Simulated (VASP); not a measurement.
Computed with optB86b-vdW, VASP's PBE PAW potentials (set 64) (plane waves; VASP).

VASP input:

**POSCAR**
```
TlCl
3.8097730
  1.0000000531   0.0000000000   0.0000000000
  0.0000000000   1.0000000531   0.0000000000
  0.0000000000   0.0000000000   1.0000000531
Tl Cl
1 1
direct
  0.0000000000   0.0000000000   0.0000000000
  0.5000000000   0.5000000000   0.5000000000
```

File KPOINTS:
```
Automatic mesh
0
Gamma
8 8 8
0 0 0
```

**INCAR**
```
! general
SYSTEM   = TlCl
PREC     = Accurate
ENCUT    = 520
LREAL    = .FALSE.
LASPH    = .TRUE.

! electronic loop
EDIFF    = 1E-7
NELM     = 100
ALGO     = Normal
LMAXMIX  = 4

! smearing
ISMEAR   = -5

! functional
GGA      = MK
LUSE_VDW = .TRUE.
AGGAC    = 0.0
PARAM1   = 0.1234
PARAM2   = 1.0

! ions
ISIF     = 2

! output
LWAVE    = .FALSE.
LCHARG   = .TRUE.
LORBIT   = 11
NEDOS    = 601
```

POTCAR, in this order: Tl_d Cl (PBE.64 set). Program: vasp_std.

The resulting files:

### OSZICAR
```
       N       E                     dE             d eps       ncg     rms          rms(c)
DAV:   1     0.105092391555E+03    0.10509E+03   -0.10140E+04  1028   0.126E+03
DAV:   2     0.225281174769E+01   -0.10284E+03   -0.10021E+03  1226   0.258E+02
DAV:   3    -0.175259514222E+01   -0.40054E+01   -0.39988E+01  1058   0.466E+01
DAV:   4    -0.178143878579E+01   -0.28844E-01   -0.28842E-01  1214   0.473E+00
DAV:   5    -0.178183134087E+01   -0.39256E-03   -0.39255E-03  1166   0.529E-01    0.315E+00
DAV:   6    -0.143500618893E+01    0.34683E+00   -0.71655E-01  1130   0.511E+00    0.206E+00
DAV:   7    -0.141312806419E+01    0.21878E-01   -0.13809E-01  1016   0.202E+00    0.125E+00
DAV:   8    -0.141292715882E+01    0.20091E-03   -0.20324E-02  1082   0.115E+00    0.203E-01
DAV:   9    -0.141258587648E+01    0.34128E-03   -0.17037E-03  1156   0.251E-01    0.971E-02
DAV:  10    -0.141278390776E+01   -0.19803E-03   -0.48712E-04  1028   0.141E-01    0.260E-02
DAV:  11    -0.141278298614E+01    0.92162E-06   -0.16249E-05  1166   0.341E-02    0.875E-03
DAV:  12    -0.141278329501E+01   -0.30886E-06   -0.25460E-06  1100   0.127E-02    0.240E-03
DAV:  13    -0.141278351050E+01   -0.21549E-06   -0.65128E-07  1004   0.504E-03    0.136E-03
DAV:  14    -0.141278345994E+01    0.50561E-07   -0.11592E-07   652   0.241E-03
   1 F= -.14127835E+01 E0= -.14127835E+01  d E =0.000000E+00
```

**OUTCAR**
```
------------------------ aborting loop because EDIFF is reached ----------------------------------------
  FORCE on cell =-STRESS in cart. coord.  units (eV):
  Direction    XX          YY          ZZ          XY          YZ          ZX
  --------------------------------------------------------------------------------------
  Total       -0.0138954     -0.0138954     -0.0138954      0.0000000     -0.0000000      0.0000000
  in kB       -0.4026085     -0.4026085     -0.4026085      0.0000000     -0.0000000      0.0000000
  external PRESSURE =      -0.4026085 kB  Pullay stress =       0.0000000 kB
  volume of cell :       55.30
      direct lattice vectors                 reciprocal lattice vectors
     3.809773202  0.000000000  0.000000000     0.262482816  0.000000000  0.000000000
     0.000000000  3.809773202  0.000000000     0.000000000  0.262482816  0.000000000
     0.000000000  0.000000000  3.809773202     0.000000000  0.000000000  0.262482816
  FREE ENERGIE OF THE ION-ELECTRON SYSTEM (eV)
  ---------------------------------------------------
  free  energy   TOTEN  =        -1.4127834599 eV

  energy  without entropy=       -1.4127834599  energy(sigma->0) =       -1.41278346

 total charge

# of ion       s       p       d       tot
------------------------------------------
    1        1.309   0.126   9.666  11.101
    2        1.609   3.490   0.000   5.099
--------------------------------------------------
tot          2.918   3.616   9.666  16.200
```
(Selected blocks of OUTCAR.)

OUTCAR:
```
 val. band max:        2.8085985120   @ k =   0.5000   0.0000   0.0000

 cond. band min:       4.8401533449   @ k =   0.5000   0.0000   0.0000


 Fermi energy:         2.8157070734

 k-point     1 :       0.0000    0.0000    0.0000
  band No.  band energies     occupation
      1     -11.0255      2.00000
      2      -7.1359      2.00000
      3      -7.1359      2.00000
      4      -6.8749      2.00000
      5      -6.8749      2.00000
      6      -6.8749      2.00000
      7      -1.8377      2.00000
      8       1.2229      2.00000
      9       1.2229      2.00000
     10       1.2229      2.00000
     11      10.6465      0.00000
     12      10.6465      0.00000
     13      10.6517      0.00000
     14      10.6517      0.00000

 k-point     2 :       0.1250    0.0000    0.0000
  band No.  band energies     occupation
      1     -10.9880      2.00000
      2      -7.1336      2.00000
      3      -7.1084      2.00000
      4      -6.8878      2.00000
      5      -6.8878      2.00000
      6      -6.8737      2.00000
      7      -1.9900      2.00000
      8       1.2853      2.00000
      9       1.2853      2.00000
     10       1.3574      2.00000
     11       9.0711      0.00000
     12      10.4521      0.00000
     13      10.4521      0.00000
     14      10.7448      0.00000

 k-point     3 :       0.2500    0.0000    0.0000
  band No.  band energies     occupation
      1     -10.8945      2.00000
      2      -7.1281      2.00000
      3      -7.0442      2.00000
      4      -6.9189      2.00000
      5      -6.9189      2.00000
      6      -6.8708      2.00000
      7      -2.3350      2.00000
      8       1.4414      2.00000
      9       1.4414      2.00000
     10       1.7511      2.00000
     11       7.2470      0.00000
     12       9.9843      0.00000
     13       9.9843      0.00000
     14      11.0086      0.00000

 k-point     4 :       0.3750    0.0000    0.0000
  band No.  band energies     occupation
...
```

Unless said otherwise, spin-orbit coupling is left out, though it shifts the bands of the heavy elements here.

The compound is TlCl in the CsCl type structure. It was relaxed first.
